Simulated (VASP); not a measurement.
Cd2TeO:

```
Cd Te O
1.0
     3.56529    0.00000    0.00000
     0.00000    3.56529    0.00000
     0.00000    0.00000    7.38317
Cd Te O
2 1 1
Cartesian
  0.0000 0.0000 5.6587
  0.0000 0.0000 1.7245
  1.7826 1.7826 0.0000
  1.7826 1.7826 3.6916
```

The cell was built by a generator and needn't be a form met in nature.

| Quantity | Value |
| --- | --- |
| Program | VASP 6.6.1 |
| Task | relaxation of cell and atoms |
| Functional | PBE |
| Potentials or basis | VASP PAW PBE potentials, release 64 (Cd, Te, O) |
| Cutoff | 520 eV |
| k mesh | 4 × 4 × 2 |
| Occupations | gaussian, width 0.15 eV |
| Spin | no spin polarisation |

At the start: pressure -2.4 GPa; volume 23.46 Å³/atom.

Question: Where does the relaxation end?

Answer: Over 16 steps the energy falls by 609.3 meV/atom and the volume is 19.31 Å³/atom (-17.7 %); space group P4/mmm (No. 123, to 0.05 Å).

Step by step:
```
step  energy change (eV)  largest force (eV/Å)  pressure (GPa)  volume (Å³)
   1              0.0000                2.1313           -2.38        93.85
   2             -0.5522                2.0376           -2.67        89.16
   3             -1.1328                0.0489            4.92        75.56
   4             -1.1733                1.4474           -0.24        80.83
   5             -1.2316                1.1021            1.23        78.76
   6             -1.7655                0.0973            0.20        78.20
   7              1.7182               17.9887           27.42        75.57
   8             -1.8004                1.1389            1.35        78.03
   9             -2.0475                1.2963            0.59        78.24
  10             -2.2411                1.7939            1.69        78.23
  11             -2.2482                1.7052            1.50        78.27
  12             -2.3477                1.0088            0.05        78.88
  13             -2.4115                0.2277           -1.79        79.84
  14             -2.4138                0.0994           -2.12        80.03
  15             -2.4309                0.0832           -1.20        78.78
  16             -2.4374                0.0307            0.19        77.24
```

Final structure:
```
Cd Te O
1.0
     3.19083    0.00000    0.00000
     0.00000    3.19083    0.00000
     0.00000    0.00000    7.58653
Cd Te O
2 1 1
Direct
  0.00000 0.00000 0.68401
  0.00000 0.00000 0.31599
  0.50000 0.50000 0.00000
  0.50000 0.50000 0.50000
```

Caveat: the k mesh is coarse (spacing up to 0.44 Å⁻¹), so the values aren't converged; the volume moved by over 15 % at a fixed basis, so the end points are rough; the relaxation stopped at a loose force limit of 0.08 eV/Å, so its end isn't a converged minimum.

Time and hardware: the PBE cell relaxation behind this (4 atoms in its input) took 92 s on one MPI rank of Intel Xeon Platinum 8559C (Emerald Rapids). The command was `mpirun -np 1 vasp_std > vasp.out`. The host was shared with other jobs.
